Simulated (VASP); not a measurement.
# Tl2Pd (Fd-3m) in VASP: single point with r2SCAN

Aim: the single point of Tl2Pd with r2SCAN.

All numbers are computed with VASP 6.6.1; they aren't measurements. Logs are shortened: lines on timing, memory, paths and dates and some standing lists are left out, and cuts for length are marked.

### 1 The cell of the first run

It takes space group Fd-3m (No. 227, cubic). The conventional cell has a = 8.097 Å, b = 8.097 Å, c = 8.097 Å, α = 90.00°, β = 90.00°, γ = 90.00°. Pd (site symmetry -43m) has 12 Tl at 3.36 Å and 4 Pd at 3.51 Å within 4.4 Å. Within 3.8 Å of Tl (site symmetry -3m) lie 6 Tl at 2.86 Å and 6 Pd at 3.36 Å.

### 2 Single point, r2SCAN

POSCAR reads:

```
Tl2Pd
1.0
    0.0000000000      4.0484762500      4.0484762500
    4.0484762500      0.0000000000      4.0484762500
    4.0484762500      4.0484762500      0.0000000000
Pd Tl
2 4
Direct
    0.0000000000      0.0000000000      0.0000000000
    0.2500000000      0.2500000000      0.2500000000
    0.6250000000      0.6250000000      0.6250000000
    0.1250000000      0.6250000000      0.6250000000
    0.6250000000      0.6250000000      0.1250000000
    0.6250000000      0.1250000000      0.6250000000
```

INCAR.step1 reads:

```
  ALGO = Normal
  EDIFF = 1E-5
  ENCUT = 550
  GGA = PE
  GGA_COMPAT = F
  ISMEAR = -1
  LASPH = T
  LCHARG = F
  LREAL = F
  LWAVE = T
  NBANDS = 45
  NELM = 120
  PREC = Accurate
  SIGMA = 0.1
```

INCAR.step2 reads:

```
  ALGO = Normal
  EDIFF = 1E-6
  ENCUT = 550
  GGA_COMPAT = F
  ISIF = 2
  ISMEAR = -1
  ISTART = 1
  LASPH = T
  LCHARG = T
  LELF = T
  LMIXTAU = T
  LREAL = F
  LVHAR = T
  LWAVE = F
  METAGGA = R2SCAN
  NBANDS = 45
  NELM = 120
  PREC = Accurate
  SIGMA = 0.1
```

KPOINTS reads:

```
k-points
0
Gamma
  7 7 7
```

Potentials or basis: VASP PAW PBE potentials, release 64 (Pd, Tl_d).

Command:

```bash
$ cat potpaw_PBE.64/Pd/POTCAR potpaw_PBE.64/Tl_d/POTCAR > POTCAR
$ cp INCAR.step1 INCAR
$ mpirun -np 1 vasp_std > vasp.out
$ cp INCAR.step2 INCAR
$ mpirun -np 1 vasp_std > vasp.out
```

OUTCAR:

```text
EDIFF = 1E-6
   ENCUT = 550
   ISIF = 2
   ISMEAR = -1
   ISTART = 1
   LASPH = T
   LREAL = F
   METAGGA = R2SCAN
   NELM = 120
   PREC = Accurate

 ion  position               nearest neighbor table
   1  0.000  0.000  0.000-   3 3.36   5 3.36   6 3.36   3 3.36   4 3.36   5 3.36   3 3.36   4 3.36
                             6 3.36   4 3.36   5 3.36   6 3.36
   2  0.250  0.250  0.250-   4 3.36   5 3.36   6 3.36   3 3.36   4 3.36   6 3.36   3 3.36   4 3.36
                             5 3.36   3 3.36   5 3.36   6 3.36
   3  0.625  0.625  0.625-   4 2.86   5 2.86   6 2.86   5 2.86   6 2.86   4 2.86   1 3.36   2 3.36
                             1 3.36   2 3.36   1 3.36   2 3.36
   4  0.125  0.625  0.625-   3 2.86   5 2.86   6 2.86   3 2.86   5 2.86   6 2.86   2 3.36   1 3.36
                             1 3.36   2 3.36   2 3.36   1 3.36
   5  0.625  0.625  0.125-   3 2.86   3 2.86   4 2.86   6 2.86   6 2.86   4 2.86   1 3.36   2 3.36
                             1 3.36   2 3.36   1 3.36   2 3.36
   6  0.625  0.125  0.625-   3 2.86   5 2.86   3 2.86   4 2.86   5 2.86   4 2.86   2 3.36   1 3.36
                             2 3.36   2 3.36   1 3.36   1 3.36

  LATTYP: Found a face centered cubic cell.
 ALAT       =     8.0969525000

  Lattice vectors:

 A1 = (   0.0000000000,   4.0484762500,   4.0484762500)
 A2 = (   4.0484762500,   0.0000000000,   4.0484762500)
 A3 = (   4.0484762500,   4.0484762500,   0.0000000000)

Analysis of symmetry for initial positions (statically):
=====================================================================
 Subroutine PRICEL returns:
 Original cell was already a primitive cell.

 Routine SETGRP: Setting up the symmetry group for a
 face centered cubic supercell.

 Subroutine GETGRP returns: Found 48 space group operations
 (whereof 24 operations were pure point group operations)
 out of a pool of 48 trial point group operations.

The static configuration has the point symmetry T_d .
 The point group associated with its full space group is O_h .

Analysis of symmetry for dynamics (positions and initial velocities):
=====================================================================
 Subroutine PRICEL returns:
 Original cell was already a primitive cell.

 Routine SETGRP: Setting up the symmetry group for a
 face centered cubic supercell.

 Subroutine GETGRP returns: Found 48 space group operations
 (whereof 24 operations were pure point group operations)
 out of a pool of 48 trial point group operations.

The dynamic configuration has the point symmetry T_d .
 The point group associated with its full space group is O_h .

 Subroutine INISYM returns: Found 48 space group operations
 (whereof 24 operations are pure point group operations),
 and found     1 'primitive' translations

----------------------------------------------------------------------------------------

                                     Primitive cell

  volume of cell :     132.7103

  direct lattice vectors                    reciprocal lattice vectors
     0.000000000  4.048476250  4.048476250    -0.123503256  0.123503256  0.123503256
     4.048476250  0.000000000  4.048476250     0.123503256 -0.123503256  0.123503256
     4.048476250  4.048476250  0.000000000     0.123503256  0.123503256 -0.123503256

  length of vectors
     5.725410020  5.725410020  5.725410020     0.213913915  0.213913915  0.213913915

  position of ions in fractional coordinates (direct lattice)
     0.000000000  0.000000000  0.000000000
     0.250000000  0.250000000  0.250000000
     0.625000000  0.625000000  0.625000000
     0.125000000  0.625000000  0.625000000
     0.625000000  0.625000000  0.125000000
     0.625000000  0.125000000  0.625000000

  ion indices of the primitive-cell ions
   primitive index   ion index
                 1           1
                 2           2
                 3           3
                 4           4
                 5           5
                 6           6

----------------------------------------------------------------------------------------

 KPOINTS: k-points

Automatic generation of k-mesh.
 Grid dimensions read from file:
 generate k-points for:    7    7    7

 Generating k-lattice:

  Cartesian coordinates                     Fractional coordinates (reciprocal lattice)
    -0.017643322  0.017643322  0.017643322     0.142857143  0.000000000  0.000000000
     0.017643322 -0.017643322  0.017643322     0.000000000  0.142857143  0.000000000
     0.017643322  0.017643322 -0.017643322     0.000000000  0.000000000  0.142857143

  Length of vectors
     0.030559131  0.030559131  0.030559131

  Shift w.r.t. Gamma in fractional coordinates (k-lattice)
     0.000000000  0.000000000  0.000000000

 Subroutine IBZKPT returns following result:
 ===========================================

 Found     20 irreducible k-points:

 Following reciprocal coordinates:
            Coordinates               Weight
  0.000000  0.000000  0.000000      1.000000
  0.142857  0.000000  0.000000      8.000000
  0.285714  0.000000  0.000000      8.000000
  0.428571  0.000000  0.000000      8.000000
  0.142857  0.142857  0.000000      6.000000
  0.285714  0.142857  0.000000     24.000000
[... 12 lines left out ...]
 -0.428571  0.428571  0.142857     24.000000
 -0.285714  0.428571  0.142857     24.000000
   k-points           NKPTS =     20   k-points in BZ     NKDIM =     20   number of bands    NBANDS=     45
   number of dos      NEDOS =    301   number of ions     NIONS =      6
   total plane-waves  NPLWV = 110592
   dimension x,y,z NGX =    48 NGY =   48 NGZ =   48
   dimension x,y,z NGXF=    96 NGYF=   96 NGZF=   96
   ions per type =               2   4
   NGX,Y,Z   is equivalent  to a cutoff of  13.94, 13.94, 13.94 a.u.
   NGXF,Y,Z  is equivalent  to a cutoff of  27.88, 27.88, 27.88 a.u.
 SYSTEM =  unknown system
   PREC   = accura    normal or accurate (medium, high low for compatibility)
   ISTART =      1    job   : 0-new  1-cont  2-samecut
   ICHARG =      0    charge: 1-file 2-atom 10-const
   ISPIN  =      1    spin polarized calculation?
   LNONCOLLINEAR =      F non collinear calculations
   LSORBIT =      F    spin-orbit coupling
   LASPH  =      T    aspherical Exc in radial PAW
   ENCUT  =  550.0 eV  40.42 Ry    6.36 a.u.  10.95 10.95 10.95*2*pi/ulx,y,z
   NELM   =    120;   NELMIN=  2; NELMDL=  0     # of ELM steps
   EDIFF  = 0.1E-05   stopping-criterion for ELM
   LREAL  =      F    real-space projection
   EDIFFG = 0.1E-04   stopping-criterion for IOM
   NSW    =      0    number of steps for IOM
   IBRION =     -1    ionic relax: 0-MD 1-quasi-New 2-CG
   NFREE  =      0    steps in history (QN), initial steepest desc. (CG)
   ISIF   =      2    stress and relaxation
   ISYM   =      2    0-nonsym 1-usesym 2-fastsym
   POTIM  = 0.5000    time-step for ionic-motion
   TEBEG  =    0.0;   TEEND  =   0.0 temperature during run
   PSTRESS=    0.0 pullay stress
   NELECT =      72.0000    total number of electrons
   NUPDOWN=      -1.0000    fix difference up-down
   EMIN   =  10.00;   EMAX   =-10.00  energy-range for DOS
   EFERMI =   0.00;   METHOD = LEGACY
   ISMEAR =    -1;   SIGMA  =   0.10  broadening in eV -4-tet -1-fermi 0-gaus
   EFERMI_NEDOS =   21; number of points for ismear=-14 and -15
   IALGO  =     38    algorithm
   IMIX   =      4    mixing-type and parameters
     AMIX     =   0.40;   BMIX     =  1.00
     AMIX_MAG =   1.60;   BMIX_MAG =  1.00
  volume/ion in A,a.u.               =      22.12       149.26
  Fermi-wavevector in a.u.,A,eV,Ry     =   1.335214  2.523188 24.256402  1.782795
  Thomas-Fermi vector in A             =   2.463935
   LORBIT       =      0    0 simple, 1 ext, 2 COOP (PROOUT), +10 PAW based schemes
   METAGGA = R2SCAN    functional components
   LHFCALC =     F    Hartree Fock is set to
   AEXX    =    0.0000 exact exchange contribution
   IVDW    =     0    specifies the selected vdW correction
   LEPSILON=     F    determine dielectric tensor
   LRPA    =     F    only Hartree local field effects (RPA)
 non-spin polarized calculation
  energy-cutoff  :      550.00
  volume of cell :      132.71
 maximum number of plane-waves:      3905
 NGX is ok and might be reduce to    48
   NGX = 21   NGY = 21   NGZ = 21

 number of electron      72.0000000 magnetization

 Free energy of the ion-electron system (eV)
  ---------------------------------------------------
  ext. energy  EPLUGINS =         0.00000000
  ---------------------------------------------------
  free energy    TOTEN  =      -254.71719087 eV

  energy without entropy =     -254.61973793  energy(sigma->0) =     -254.66846440

 E-fermi :   8.1164     XC(G=0): -11.9712

 val. band max:        8.1090967408   @ k =   0.0000   0.0000   0.0000
 cond. band min:       8.1408074706   @ k =  -0.4286   0.1429   0.0000
 fundamental gap:      0.0317107298
 Fermi energy:         8.1164206386

 k-point     1 :       0.0000    0.0000    0.0000
  band No.  band energies     occupation
      1      -6.7379      2.00000
      2      -5.6909      2.00000
      3      -5.6909      2.00000
      4      -5.6909      2.00000
      5      -5.4060      2.00000
      6      -5.4060      2.00000
[... 37 lines left out ...]
     44      12.5032      0.00000
     45      12.5032      0.00000

 k-point     2 :       0.1429    0.0000    0.0000
  band No.  band energies     occupation
      1      -6.6492      2.00000
      2      -5.6643      2.00000
      3      -5.6340      2.00000
      4      -5.6340      2.00000
      5      -5.3635      2.00000
      6      -5.3635      2.00000
[... 37 lines left out ...]
     44      13.3128      0.00000
     45      13.6916      0.00000

 k-point     3 :       0.2857    0.0000    0.0000
  band No.  band energies     occupation
      1      -6.4354      2.00000
      2      -5.5676      2.00000
      3      -5.5381      2.00000
      4      -5.5381      2.00000
      5      -5.1835      2.00000
      6      -5.1835      2.00000
[... 37 lines left out ...]
     44      14.7749      0.00000
     45      14.7774      0.00000

 k-point     4 :       0.4286    0.0000    0.0000
  band No.  band energies     occupation
      1      -6.2561      2.00000
      2      -5.4932      2.00000
      3      -5.4932      2.00000
      4      -5.3743      2.00000
      5      -4.8452      2.00000
      6      -4.8452      2.00000
[... 709 lines left out ...]
     44      14.1982      0.00000
     45      15.5605      0.00000

 k-point    19 :      -0.4286    0.4286    0.1429
  band No.  band energies     occupation
      1      -5.8112      2.00000
      2      -5.5636      2.00000
      3      -5.3390      2.00000
      4      -5.1183      2.00000
      5      -5.0029      2.00000
      6      -4.9289      2.00000
[... 37 lines left out ...]
     44      14.2380      0.00000
     45      14.4197      0.00000

 k-point    20 :      -0.2857    0.4286    0.1429
  band No.  band energies     occupation
      1      -5.7634      2.00000
      2      -5.4140      2.00000
      3      -5.3324      2.00000
      4      -5.3298      2.00000
      5      -4.9891      2.00000
      6      -4.8419      2.00000
[... 37 lines left out ...]
     44      14.4909      0.00000
     45      15.3659      0.00000

------------------------ aborting loop because EDIFF is reached ----------------------------------------

  FORCE on cell =-STRESS in cart. coord.  units (eV):
  Direction    XX          YY          ZZ          XY          YZ          ZX
  --------------------------------------------------------------------------------------
  -------------------------------------------------------------------------------------
  Total        8.1284994      8.1284994      8.1284994      0.0000000      0.0000000      0.0000000
  in kB       98.1332484     98.1332484     98.1332484      0.0000000      0.0000000      0.0000000
  external PRESSURE =      98.1332484 kB  Pullay stress =       0.0000000 kB

 VOLUME and BASIS-vectors are now :
 -----------------------------------------------------------------------------
  energy-cutoff  :      550.00
  volume of cell :      132.71
      direct lattice vectors                 reciprocal lattice vectors
     0.000000000  4.048476250  4.048476250    -0.123503256  0.123503256  0.123503256
     4.048476250  0.000000000  4.048476250     0.123503256 -0.123503256  0.123503256
     4.048476250  4.048476250  0.000000000     0.123503256  0.123503256 -0.123503256

 POSITION                                       TOTAL-FORCE (eV/Angst)
 -----------------------------------------------------------------------------------
      0.00000      0.00000      0.00000        -0.000000      0.000000     -0.000000
      2.02424      2.02424      2.02424         0.000000     -0.000000      0.000000
      5.06060      5.06060      5.06060        -0.000000      0.000000      0.000000
      5.06060      3.03636      3.03636        -0.000000      0.000000      0.000000
      3.03636      3.03636      5.06060        -0.000000      0.000000      0.000000
      3.03636      5.06060      3.03636        -0.000000      0.000000      0.000000
 -----------------------------------------------------------------------------------
    total drift:                                0.000000      0.000000     -0.000000

  FREE ENERGIE OF THE ION-ELECTRON SYSTEM (eV)
  ---------------------------------------------------
  free  energy   TOTEN  =      -254.7171908736 eV

  energy  without entropy=     -254.6197379282  energy(sigma->0) =     -254.66846440
```

Run time: 18 min. Hardware: 1 thread of Intel Xeon 8259CL, shared host; peak memory 0.41 GiB.

What came out:

```
Free energy            : -254.7172 eV
Pressure               : 9.8 GPa
Band gap on the k mesh : zero (bands 36 and 37 overlap by 0.65 eV)
```

Caveat: the cell stands under pressure; the PAW data sets were made with another functional, which shifts forces and pressure a little; spin-orbit coupling is left out, which moves the levels of the heavy elements.

The gap in the log of VASP goes by the Fermi energy; the results here count the filled bands.